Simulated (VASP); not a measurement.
All values below come from HSE06 screened hybrid, VASP's PBE PAW potentials (set 64) (plane waves; VASP 6.6.1).

VASP ran on this input.

### INCAR
```
SYSTEM = CuGa32As32
PREC = Normal
ENCUT = 400
EDIFF = 1E-5
NELM = 50
ALGO = Normal
LREAL = Auto
LASPH = .TRUE.
ISMEAR = 0
SIGMA = 0.05
GGA = PE
LMAXMIX = 4
LWAVE = .FALSE.
LCHARG = .FALSE.
NELMIN = 4
ISYM = 0
NELECT = 269.0
ISPIN = 2
NUPDOWN = 1
MAGMOM = 65*0.0154
LORBIT = 10
HFSCREEN = 0.2
AEXX = 0.25
LHFCALC = .TRUE.
PRECFOCK = Fast
ISIF = 0
```

KPOINTS:
```
Regular mesh
0
G
 1 1 1
```

### POSCAR
```
CuGa32As32
11.522210
  1.0000000366   0.0000000000   0.0000000000
  0.0000000000   1.0000000366   0.0000000000
  0.0000000000   0.0000000000   1.0000000366
Ga As Cu
32 32 1
Cart
  0.4994261210   0.9986751742   0.9988420757
  0.7515921702   0.2505230833   0.9989834038
  0.7514431243   0.9986369349   0.2505665611
  0.9993047562   0.9995368243   0.9994189843
  0.2491360593   0.2490572356   0.0000198776
  0.5005784953   0.5002918194   0.0004776718
  0.7502504251   0.7503610938   0.9996104409
  0.2490922013   0.9993203247   0.2494477425
  0.5036640937   0.2453639480   0.2467469902
  0.7498311881   0.5005162635   0.2494384594
  0.5006278628   0.9990720411   0.5008056717
  0.7500650488   0.2493039874   0.5009181272
  0.7501839788   0.9996285989   0.7503304753
  0.9983186005   0.4993025523   0.9988429130
  0.2507398146   0.7514084914   0.9984784075
  0.9997859469   0.2490491218   0.2494728317
  0.2450543185   0.5045240303   0.2454154425
  0.5008207766   0.7500291404   0.2493065222
  0.9986361093   0.9988291635   0.4996756455
  0.2468298499   0.2460218334   0.5037828111
  0.5048321893   0.5047646760   0.5052771000
  0.7519026844   0.7514727579   0.4994846723
  0.2503444271   0.9986277620   0.7517138736
  0.5008474991   0.2492980802   0.7506436798
  0.7515309100   0.4993576856   0.7518778503
  0.9980985559   0.7513783669   0.2508063328
  0.9997974589   0.5004530526   0.5010433676
  0.2491592256   0.7501476957   0.5008927018
  0.9986164629   0.2504066479   0.7517085585
  0.2490549334   0.5005676540   0.7505214198
  0.4994142757   0.7514289558   0.7520288126
  0.9994487696   0.7505530604   0.7504248931
  0.6277710410   0.1223097209   0.1224723745
  0.8749812568   0.3749592645   0.1250041836
  0.8748942815   0.1247068826   0.3751343692
  0.1243902378   0.1242572920   0.1246167842
  0.3747114111   0.3747652806   0.1254638206
  0.6254405820   0.6253663468   0.1245509867
  0.8748303835   0.8749746672   0.1248655190
  0.3749437733   0.1242282263   0.3752664665
  0.6246758622   0.3750669503   0.3754172311
  0.8749517676   0.6249473749   0.3751014689
  0.6252657686   0.1243920317   0.6254522214
  0.8749311216   0.3748635575   0.6255771462
  0.8747784434   0.1248067607   0.8750129740
  0.1217107225   0.6282749175   0.1218967259
  0.3749772647   0.8748774371   0.1248010112
  0.1250070323   0.3749681552   0.3750467727
  0.3751083111   0.6247282736   0.3752689251
  0.6255028511   0.8747857403   0.3750072169
  0.1225758543   0.1225838172   0.6277477824
  0.3752772855   0.3751332409   0.6253761764
  0.6284291461   0.6285282106   0.6285952823
  0.8750854800   0.8751841810   0.6253169967
  0.3749904801   0.1246575699   0.8752141412
  0.6253867604   0.3749215938   0.8754726548
  0.8750715443   0.6252426869   0.8751774645
  0.1244102109   0.8748225328   0.3750949264
  0.1243941135   0.6254377617   0.6256441086
  0.3748863064   0.8747881299   0.6257125858
  0.1245174501   0.3749858532   0.8753642477
  0.3750080815   0.6249637861   0.8752957308
  0.6251900724   0.8751412873   0.8752395785
  0.1247683638   0.8749378880   0.8750788833
  0.3756547361   0.3782638553   0.3747171840
```

POTCAR, in this order: Ga As Cu (PBE.64 set). Program: vasp_gam. Read from the step before: WAVECAR.

Output

### OUTCAR
```
 ion  position               nearest neighbor table
   1  0.499  0.999  0.999-  63 2.48  55 2.49  47 2.49  33 2.50
   2  0.752  0.251  0.999-  45 2.48  34 2.49  56 2.49  33 2.50
   3  0.751  0.999  0.251-  39 2.48  35 2.49  50 2.49  33 2.50
   4  0.999  1.000  0.999-  45 2.49  64 2.49  39 2.49  36 2.49
   5  0.249  0.249  0.000-  36 2.49  55 2.50  61 2.50  37 2.51
   6  0.501  0.500  0.000-  38 2.49  56 2.50  62 2.50  37 2.50
   7  0.750  0.750  1.000-  63 2.49  57 2.49  39 2.49  38 2.49
   8  0.249  0.999  0.249-  36 2.49  58 2.49  47 2.49  40 2.51
   9  0.504  0.245  0.247-  33 2.47  40 2.52  41 2.52  37 2.53  65 2.59
  10  0.750  0.501  0.249-  38 2.49  34 2.50  42 2.50  41 2.51
  11  0.501  0.999  0.501-  43 2.49  60 2.49  50 2.49  40 2.50
  12  0.750  0.249  0.501-  43 2.49  44 2.50  35 2.50  41 2.51
  13  0.750  1.000  0.750-  54 2.49  63 2.49  45 2.49  43 2.49
  14  0.998  0.499  0.999-  57 2.48  34 2.49  61 2.49  46 2.50
  15  0.251  0.751  0.998-  64 2.48  62 2.49  47 2.49  46 2.50
  16  1.000  0.249  0.249-  36 2.49  35 2.49  34 2.50  48 2.51
  17  0.245  0.505  0.245-  46 2.47  48 2.52  37 2.53  49 2.53  65 2.57
  18  0.501  0.750  0.249-  38 2.49  50 2.50  47 2.50  49 2.51
  19  0.999  0.999  0.500-  54 2.48  35 2.49  58 2.49  51 2.50
  20  0.247  0.246  0.504-  51 2.47  40 2.52  52 2.52  48 2.53  65 2.60
  21  0.505  0.505  0.505-  53 2.47  52 2.52  41 2.53  49 2.53  65 2.57
  22  0.752  0.751  0.499-  54 2.48  42 2.49  50 2.49  53 2.50
  23  0.250  0.999  0.752-  64 2.48  55 2.49  60 2.49  51 2.50
  24  0.501  0.249  0.751-  43 2.49  56 2.49  55 2.50  52 2.51
...
```

### OSZICAR
```
       N       E                     dE             d eps       ncg     rms          rms(c)
DAV:   1    -0.308158833862E+03   -0.30816E+03   -0.22233E+01   927   0.231E+01    0.135E+01
DAV:   2    -0.308234717489E+03   -0.75884E-01   -0.16413E+00   927   0.108E+01    0.904E+00
DAV:   3    -0.308212450510E+03    0.22267E-01   -0.26553E-01   846   0.964E-01    0.532E+00
DAV:   4    -0.308189385271E+03    0.23065E-01   -0.33890E-02   936   0.217E+00    0.304E+00
DAV:   5    -0.308183910075E+03    0.54752E-02   -0.13096E-02   783   0.275E-01    0.169E+00
DAV:   6    -0.308181652501E+03    0.22576E-02   -0.23922E-03   915   0.504E-01    0.940E-01
DAV:   7    -0.308180992597E+03    0.65990E-03   -0.11613E-03   870   0.100E-01    0.517E-01
DAV:   8    -0.308180753366E+03    0.23923E-03   -0.19663E-04   948   0.132E-01    0.281E-01
DAV:   9    -0.308180691835E+03    0.61531E-04   -0.71766E-05   786   0.281E-02    0.152E-01
DAV:  10    -0.308180676726E+03    0.15109E-04   -0.13833E-05   408   0.307E-02    0.841E-02
DAV:  11    -0.308180676684E+03    0.41679E-07   -0.98410E-06   336   0.128E-02
   1 F= -.30818068E+03 E0= -.30818068E+03  d E =-.170540E-07  mag=     1.0000
```

File OUTCAR:
```
------------------------ aborting loop because EDIFF is reached ----------------------------------------
  volume of cell :     1529.70
      direct lattice vectors                 reciprocal lattice vectors
    11.522210422  0.000000000  0.000000000     0.086788903  0.000000000  0.000000000
     0.000000000 11.522210422  0.000000000     0.000000000  0.086788903  0.000000000
     0.000000000  0.000000000 11.522210422     0.000000000  0.000000000  0.086788903
  FREE ENERGIE OF THE ION-ELECTRON SYSTEM (eV)
  ---------------------------------------------------
  free  energy   TOTEN  =      -308.1806766840 eV

  energy  without entropy=     -308.1806766669  energy(sigma->0) =     -308.18067668

  exchange ACFDT corr.  =         0.00000000  see jH, gK, PRB 81, 115126

 total charge

# of ion       s       p       d       tot
------------------------------------------
    1        1.111   1.192   0.138   2.442
    2        1.111   1.193   0.139   2.443
    3        1.111   1.193   0.139   2.443
    4        1.117   1.185   0.137   2.439
    5        1.117   1.174   0.135   2.426
    6        1.117   1.175   0.135   2.427
    7        1.117   1.186   0.137   2.440
    8        1.117   1.175   0.135   2.427
    9        1.113   1.199   0.148   2.460
   10        1.117   1.174   0.135   2.427
   11        1.117   1.175   0.135   2.427
   12        1.117   1.174   0.135   2.426
   13        1.117   1.186   0.137   2.440
   14        1.112   1.194   0.139   2.444
   15        1.111   1.193   0.139   2.443
   16        1.117   1.175   0.135   2.427
   17        1.114   1.198   0.148   2.461
   18        1.117   1.174   0.135   2.425
   19        1.111   1.191   0.138   2.441
   20        1.112   1.199   0.147   2.459
   21        1.115   1.199   0.148   2.462
   22        1.111   1.193   0.139   2.443
   23        1.111   1.192   0.138   2.442
   24        1.117   1.174   0.135   2.426
   25        1.111   1.192   0.139   2.442
   26        1.111   1.193   0.139   2.443
   27        1.117   1.174   0.135   2.426
   28        1.117   1.173   0.135   2.424
   29        1.111   1.192   0.138   2.441
   30        1.117   1.174   0.135   2.426
   31        1.111   1.193   0.139   2.443
   32        1.117   1.186   0.137   2.440
   33        1.247   1.609   0.026   2.881
   34        1.232   1.621   0.026   2.879
   35        1.232   1.620   0.026   2.878
   36        1.233   1.623   0.026   2.881
   37        1.237   1.599   0.028   2.864
   38        1.233   1.624   0.026   2.882
   39        1.229   1.626   0.027   2.882
   40        1.237   1.601   0.028   2.866
   41        1.237   1.599   0.028   2.864
   42        1.232   1.620   0.026   2.878
   43        1.233   1.623   0.025   2.881
   44        1.232   1.620   0.026   2.878
   45        1.229   1.627   0.027   2.882
   46        1.247   1.610   0.026   2.882
   47        1.232   1.620   0.026   2.878
   48        1.237   1.599   0.028   2.864
   49        1.236   1.598   0.028   2.863
   50        1.232   1.620   0.026   2.878
   51        1.247   1.608   0.026   2.880
   52        1.237   1.599   0.028   2.864
   53        1.247   1.610   0.026   2.882
   54        1.229   1.627   0.027   2.882
   55        1.232   1.620   0.026   2.878
   56        1.232   1.620   0.026   2.878
   57        1.229   1.627   0.027   2.882
   58        1.232   1.620   0.026   2.878
   59        1.233   1.623   0.026   2.881
   60        1.232   1.620   0.026   2.878
   61        1.232   1.620   0.026   2.878
   62        1.232   1.620   0.026   2.878
   63        1.229   1.627   0.027   2.882
   64        1.229   1.627   0.027   2.882
   65        0.375   0.229   9.380   9.984
--------------------------------------------------
tot         75.527  89.898  14.650 180.075

 magnetization (x)

# of ion       s       p       d       tot
------------------------------------------
    1        0.011   0.007   0.001   0.019
    2        0.010   0.007   0.001   0.018
    3        0.010   0.007   0.001   0.018
    4        0.002  -0.000  -0.000   0.002
    5        0.001   0.000  -0.000   0.002
    6        0.002   0.000  -0.000   0.002
    7        0.002  -0.000  -0.000   0.002
    8        0.001   0.000  -0.000   0.002
    9        0.031   0.006   0.006   0.043
   10        0.002   0.000  -0.000   0.002
   11        0.002   0.000  -0.000   0.002
   12        0.001   0.000  -0.000   0.002
   13        0.002  -0.000  -0.000   0.002
   14        0.011   0.007   0.001   0.019
   15        0.010   0.007   0.001   0.018
   16        0.001   0.000  -0.000   0.002
   17        0.032   0.006   0.006   0.043
   18        0.001   0.000  -0.000   0.002
   19        0.011   0.007   0.001   0.019
   20        0.030   0.007   0.006   0.043
...
```
(Selected blocks of OUTCAR.)

**OUTCAR**
```
 val. band max:        3.1271666593   @ k =   0.0000   0.0000   0.0000

 cond. band min:       3.4476172577   @ k =   0.0000   0.0000   0.0000


 Fermi energy:         3.3164780187

 spin component 1

 k-point     1 :       0.0000    0.0000    0.0000
  band No.  band energies     occupation
      1     -11.6044      1.00000
      2     -10.7888      1.00000
      3     -10.6875      1.00000
      4     -10.6862      1.00000
      5     -10.6845      1.00000
      6     -10.6732      1.00000
      7     -10.6730      1.00000
      8     -10.0572      1.00000
      9     -10.0379      1.00000
     10     -10.0374      1.00000
     11     -10.0355      1.00000
     12     -10.0047      1.00000
     13     -10.0030      1.00000
     14     -10.0014      1.00000
     15     -10.0009      1.00000
     16     -10.0008      1.00000
     17      -9.9809      1.00000
     18      -9.9807      1.00000
     19      -9.9802      1.00000
     20      -9.9024      1.00000
     21      -9.9021      1.00000
     22      -9.9019      1.00000
     23      -9.9002      1.00000
     24      -9.1747      1.00000
     25      -9.1726      1.00000
     26      -9.1723      1.00000
     27      -9.1271      1.00000
     28      -9.1269      1.00000
     29      -9.1258      1.00000
     30      -9.1249      1.00000
     31      -9.1239      1.00000
     32      -9.0981      1.00000
     33      -5.2474      1.00000
     34      -5.2442      1.00000
     35      -5.2406      1.00000
     36      -5.1598      1.00000
     37      -5.0652      1.00000
     38      -5.0636      1.00000
     39      -5.0622      1.00000
     40      -4.9770      1.00000
     41      -4.9759      1.00000
     42      -4.9752      1.00000
     43      -4.9552      1.00000
     44      -4.9539      1.00000
     45      -4.9531      1.00000
     46      -4.1847      1.00000
     47      -4.0698      1.00000
     48      -4.0658      1.00000
     49      -4.0621      1.00000
...
```

The cell is charged, with a uniform compensating background. The supercell is sampled at Γ alone, which is coarse: total energies, pressure and levels can be off, energies of defects by several tenths of an eV.

The cell is a supercell with a defect, built from GaAs (zinc blende): Cu_i, charge -2. This is not a localised charge state of the defect: beyond Cu⁺ with its full d shell, three electrons sit in conduction-band-like states spread over the cell. The printed "val. band max" and "cond. band min" are therefore the highest filled and lowest empty of such states, not the edges of the gap of GaAs. The cell's shape comes from a PBE relaxation.
